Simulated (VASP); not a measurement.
VASP runs on CoGe (a trial cell in the CsCl structure, space group Pm-3m) share one base input (PBE GGA, plane waves, VASP's PBE PAW potentials (set 64)) and change the settings named in each case.

**POSCAR**
```
CoGe
1
    2.8699690000     0.0000000000     0.0000000000
    0.0000000000     2.8699690000     0.0000000000
    0.0000000000     0.0000000000     2.8699690000
Co Ge
1 1
Direct
  0.0000000000   0.0000000000   0.0000000000
  0.5000000000   0.5000000000   0.5000000000
```

### KPOINTS
```
Automatic mesh
0
Gamma
11 11 11
0 0 0
```

INCAR:
```
ALGO = Normal
EDIFF = 1E-6
ENCUT = 400
GGA = PE
ISIF = 2
ISMEAR = 1
ISPIN = 2
LASPH = T
LCHARG = F
LMAXMIX = 4
LORBIT = 10
LREAL = F
LWAVE = F
MAGMOM = 3.0 0.0
NELM = 100
PREC = Accurate
SIGMA = 0.1
SYSTEM = CoGe
```

POTCAR, in this order: Co Ge_d (PBE.64 set). Program: vasp_std.

```csv
change,E(σ→0) (eV/atom),pressure (GPa),moment (μB),−TS (eV)
base run,-5.7813,10.26,0.73,-0.0010
"LDAU = .TRUE., LDAUJ = 0 0, LDAUL = 2 -1, LDAUTYPE = 2, LDAUU = 1.0 0",-5.3574,9.89,0.87,-0.0001
"LDAU = .TRUE., LDAUJ = 0 0, LDAUL = 2 -1, LDAUTYPE = 2, LDAUU = 2.0 0",-4.9478,9.21,?,0.0005
"LDAU = .TRUE., LDAUJ = 0 0, LDAUL = 2 -1, LDAUTYPE = 2, LDAUU = 3.0 0",-4.5519,?,?,-0.0010
"LDAU = .TRUE., LDAUJ = 0 0, LDAUL = 2 -1, LDAUTYPE = 2, LDAUU = 4.0 0",-4.1736,8.33,1.04,0.0008
"LDAU = .TRUE., LDAUJ = 0 0, LDAUL = 2 -1, LDAUTYPE = 2, LDAUU = 5.0 0",-3.8160,9.12,1.05,0.0004
"LDAU = .TRUE., LDAUJ = 0 0, LDAUL = 2 -1, LDAUTYPE = 2, LDAUU = 6.0 0",-3.4888,20.61,1.35,0.0009
"LDAU = .TRUE., LDAUJ = 0 0, LDAUL = 2 -1, LDAUTYPE = 2, LDAUU = 8.0 0",-3.1302,40.64,1.82,0.0002
"LDAU = .TRUE., LDAUJ = 0 0, LDAUL = 2 -1, LDAUTYPE = 2, LDAUU = 5.0 0, LMAXMIX = 2",-3.8160,9.21,1.05,0.0004
```

### Question
Complete the blanks.

### Answer

- LDAU = .TRUE., LDAUJ = 0 0, LDAUL = 2 -1, LDAUTYPE = 2, LDAUU = 2.0 0, moment (μB): 0.91
- LDAU = .TRUE., LDAUJ = 0 0, LDAUL = 2 -1, LDAUTYPE = 2, LDAUU = 3.0 0, pressure (GPa): 8.13
- LDAU = .TRUE., LDAUJ = 0 0, LDAUL = 2 -1, LDAUTYPE = 2, LDAUU = 3.0 0, moment (μB): 0.96

Energies of different potentials or functionals have different zeros. With Methfessel–Paxton smearing (ISMEAR = 1), −TS is a smearing term of either sign, not a physical entropy.

Left out are runs that ran out of time, are held back, or changed the cell or the kind of run, fixed moments of cells without a moment, rows past the twelfth, gaps on odd meshes, pressures of charged cells and columns that move by less than the noise.

The structure was generated: CoGe was put into the CsCl type (Pm-3m), which need not be its known phase. The cell was not relaxed at this level. The spin order is the one that the start imposed; others were not tried in this run.
